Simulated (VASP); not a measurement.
These are SCAN meta-GGA, VASP's PBE PAW potentials (set 64) (plane waves; VASP) values and carry that method's errors.

A VASP calculation is set up with these files.

File KPOINTS:
```
Automatic
0
gamma
  9 9 9
0 0 0
```

POSCAR:
```
NaF
1.0
  0.0000000000   2.2738256490   2.2738256490
  2.2738256490   0.0000000000   2.2738256490
  2.2738256490   2.2738256490   0.0000000000
Na F
1 1
Direct
  0.0000000000   0.0000000000   0.0000000000
  0.5000000000   0.5000000000   0.5000000000
```

### INCAR
```
# general
SYSTEM  = NaF
PREC    = Accurate
ENCUT   = 520
LREAL   = .FALSE.
LASPH   = .TRUE.

# electronic loop
EDIFF   = 1E-6
NELM    = 100
ALGO    = Normal
LMIXTAU = .TRUE.

# smearing
ISMEAR  = 0
SIGMA   = 0.05

# functional
METAGGA = SCAN

# ions
IBRION  = 2
NSW     = 60
ISIF    = 3
EDIFFG  = -0.01

# output
LWAVE   = .FALSE.
LCHARG  = .FALSE.
```

POTCAR, in this order: Na_pv F (PBE.64 set). Program: vasp_std.

The resulting files:

OSZICAR:
```
       N       E                     dE             d eps       ncg     rms          rms(c)
DAV:   1     0.108098464603E+03    0.10810E+03   -0.86872E+03   784   0.162E+03
DAV:   2    -0.110843255954E+02   -0.11918E+03   -0.11115E+03   844   0.381E+02
DAV:   3    -0.169861770895E+02   -0.59019E+01   -0.58885E+01   872   0.865E+01
DAV:   4    -0.170399932741E+02   -0.53816E-01   -0.53810E-01   878   0.902E+00
DAV:   5    -0.170406220759E+02   -0.62880E-03   -0.62879E-03   884   0.995E-01    0.492E+00
DAV:   6    -0.141561331791E+02    0.28845E+01   -0.15185E+00  1051   0.176E+01    0.159E+00
DAV:   7    -0.137892078766E+02    0.36693E+00   -0.10408E+00   770   0.141E+01    0.176E+00
DAV:   8    -0.140490294239E+02   -0.25982E+00   -0.39828E-01   770   0.996E+00    0.603E-01
DAV:   9    -0.133868024120E+02    0.66223E+00   -0.11481E-01   770   0.454E+00    0.725E-01
DAV:  10    -0.136351208400E+02   -0.24832E+00   -0.18607E-01   770   0.492E+00    0.197E-01
DAV:  11    -0.136230489536E+02    0.12072E-01   -0.31153E-03   887   0.697E-01    0.189E-01
DAV:  12    -0.136326972923E+02   -0.96483E-02   -0.43561E-03   770   0.113E+00    0.582E-02
DAV:  13    -0.136419318431E+02   -0.92346E-02   -0.48601E-03   770   0.106E+00    0.232E-02
DAV:  14    -0.136420383377E+02   -0.10649E-03   -0.11844E-04   818   0.167E-01    0.172E-02
DAV:  15    -0.136420028822E+02    0.35455E-04   -0.29894E-05   779   0.884E-02    0.894E-03
DAV:  16    -0.136420436611E+02   -0.40779E-04   -0.99579E-06   806   0.530E-02    0.116E-03
DAV:  17    -0.136420305619E+02    0.13099E-04   -0.20032E-06   806   0.234E-02    0.714E-04
DAV:  18    -0.136420317640E+02   -0.12022E-05   -0.23217E-06   797   0.246E-02    0.588E-04
DAV:  19    -0.136420328037E+02   -0.10397E-05   -0.46029E-07   788   0.105E-02    0.238E-04
DAV:  20    -0.136420314271E+02    0.13766E-05   -0.29597E-08   454   0.300E-03    0.254E-04
DAV:  21    -0.136420318851E+02   -0.45799E-06   -0.40793E-09   409   0.113E-03
   1 F= -.13642032E+02 E0= -.13642032E+02  d E =-.136420E+02
```

**OUTCAR**
```
------------------------ aborting loop because EDIFF is reached ----------------------------------------
  FORCE on cell =-STRESS in cart. coord.  units (eV):
  Direction    XX          YY          ZZ          XY          YZ          ZX
  --------------------------------------------------------------------------------------
  Total        0.0052486      0.0052486      0.0052486      0.0000000     -0.0000000     -0.0000000
  in kB        0.3576445      0.3576445      0.3576445      0.0000000     -0.0000000     -0.0000000
  external PRESSURE =       0.3576445 kB  Pullay stress =       0.0000000 kB
  volume of cell :       23.51
      direct lattice vectors                 reciprocal lattice vectors
     0.000000000  2.273825649  2.273825649    -0.219893729  0.219893729  0.219893729
     2.273825649  0.000000000  2.273825649     0.219893729 -0.219893729  0.219893729
     2.273825649  2.273825649  0.000000000     0.219893729  0.219893729 -0.219893729
  FREE ENERGIE OF THE ION-ELECTRON SYSTEM (eV)
  ---------------------------------------------------
  free  energy   TOTEN  =       -13.6420318851 eV

  energy  without entropy=      -13.6420318851  energy(sigma->0) =      -13.64203189

 reached required accuracy - stopping structural energy minimisation
```
(Selected blocks of OUTCAR.)

### OUTCAR
```
 val. band max:       -2.5177544138   @ k =   0.0000   0.0000   0.0000

 cond. band min:       4.8536163670   @ k =   0.0000   0.0000   0.0000


 Fermi energy:        -2.2088205179

 k-point     1 :       0.0000    0.0000    0.0000
  band No.  band energies     occupation
      1     -22.9998      2.00000
      2     -21.8877      2.00000
      3     -21.8866      2.00000
      4     -21.8866      2.00000
      5      -2.5180      2.00000
      6      -2.5180      2.00000
      7      -2.5178      2.00000
      8       4.8536      0.00000
      9      17.5786      0.00000
     10      17.5786      0.00000
     11      17.5787      0.00000

 k-point     2 :       0.1111    0.0000    0.0000
  band No.  band energies     occupation
      1     -23.0577      2.00000
      2     -21.8891      2.00000
      3     -21.8881      2.00000
      4     -21.8118      2.00000
      5      -2.7650      2.00000
      6      -2.5533      2.00000
      7      -2.5531      2.00000
      8       5.3062      0.00000
      9      16.0288      0.00000
     10      17.8096      0.00000
     11      17.8100      0.00000

 k-point     3 :       0.2222    0.0000    0.0000
  band No.  band energies     occupation
      1     -23.1787      2.00000
      2     -21.8928      2.00000
      3     -21.8919      2.00000
      4     -21.6463      2.00000
      5      -3.3136      2.00000
      6      -2.6415      2.00000
      7      -2.6413      2.00000
      8       6.4445      0.00000
      9      14.1209      0.00000
     10      18.4015      0.00000
     11      18.4024      0.00000

 k-point     4 :       0.3333    0.0000    0.0000
  band No.  band energies     occupation
      1     -23.2897      2.00000
      2     -21.8971      2.00000
      3     -21.8961      2.00000
      4     -21.4832      2.00000
      5      -3.8482      2.00000
      6      -2.7401      2.00000
      7      -2.7399      2.00000
      8       7.8621      0.00000
      9      12.6103      0.00000
...
```

The compound is NaF in the rock salt structure. It was relaxed first, which changed the volume by -5 %. The start is the result of an earlier pass.
